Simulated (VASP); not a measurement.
These are rev-vdW-DF2, VASP's PBE PAW potentials (set 64) (plane waves; VASP) values and carry that method's errors.

VASP ran on this input.

INCAR:
```
LCHARG = F
LMAXMIX = 6   ! l cut-off of mixed one-centre charges
IBRION = 2   ! conjugate gradients
ISIF = 3   ! ions, shape and volume
EDIFF = 1E-6   ! SCF stop (eV)
AGGAC = 0.0
ENCUT = 520   ! plane-wave cut-off (eV)
GGA = MK
ZAB_VDW = -1.8867
NELM = 100
PREC = Accurate
EDIFFG = -0.01   ! ionic stop
NSW = 60   ! most ionic steps
SYSTEM = EuO
SIGMA = 0.05
ALGO = Normal
PARAM1 = 0.1234568
ISMEAR = 0
LREAL = F
LASPH = T   ! aspherical one-centre terms
PARAM2 = 0.7114
LUSE_VDW = T
LWAVE = F
```

File KPOINTS:
```
Automatic mesh
0
Gamma
8 8 8
0 0 0
```

**POSCAR**
```
EuO
1.0
  0.0000000000   2.4687320380   2.4687320380
  2.4687320380   0.0000000000   2.4687320380
  2.4687320380   2.4687320380   0.0000000000
Eu O
1 1
Direct
  0.0000000000   0.0000000000   0.0000000000
  0.5000000000   0.5000000000   0.5000000000
```

POTCAR, in this order: Eu_2 O (PBE.64 set). Program: vasp_std.

The 4f electrons are frozen in the core of the lanthanide potential, so 4f levels, which can set the real gap, and their magnetism are missing.

### Question
Predict the energy per atom (σ→0), band gap (on the k-mesh).

### Answer

```json
{
  "energy per atom (σ→0)": "-5.002 eV/atom",
  "band gap (on the k-mesh)": "2.62 eV"
}
```

File OSZICAR:
```
...
DAV:   7    -0.100043085408E+02    0.97684E-01   -0.53358E-01   985   0.697E+00    0.105E+01
DAV:   8    -0.100043614890E+02   -0.52948E-04   -0.88737E-02   964   0.387E+00    0.516E-01
DAV:   9    -0.100040349271E+02    0.32656E-03   -0.21788E-03   830   0.454E-01    0.153E-01
DAV:  10    -0.100042324858E+02   -0.19756E-03   -0.58178E-04   950   0.300E-01    0.888E-02
DAV:  11    -0.100042286995E+02    0.37863E-05   -0.36758E-05  1017   0.698E-02    0.263E-02
DAV:  12    -0.100042313116E+02   -0.26121E-05   -0.33116E-06   695   0.169E-02    0.126E-03
DAV:  13    -0.100042313843E+02   -0.72677E-07   -0.70661E-08   415   0.301E-03
   1 F= -.10004231E+02 E0= -.10004231E+02  d E =-.100042E+02
```

The compound is EuO in the rock salt structure. It was relaxed first, which changed the volume by -11 %. The start is the result of an earlier pass.
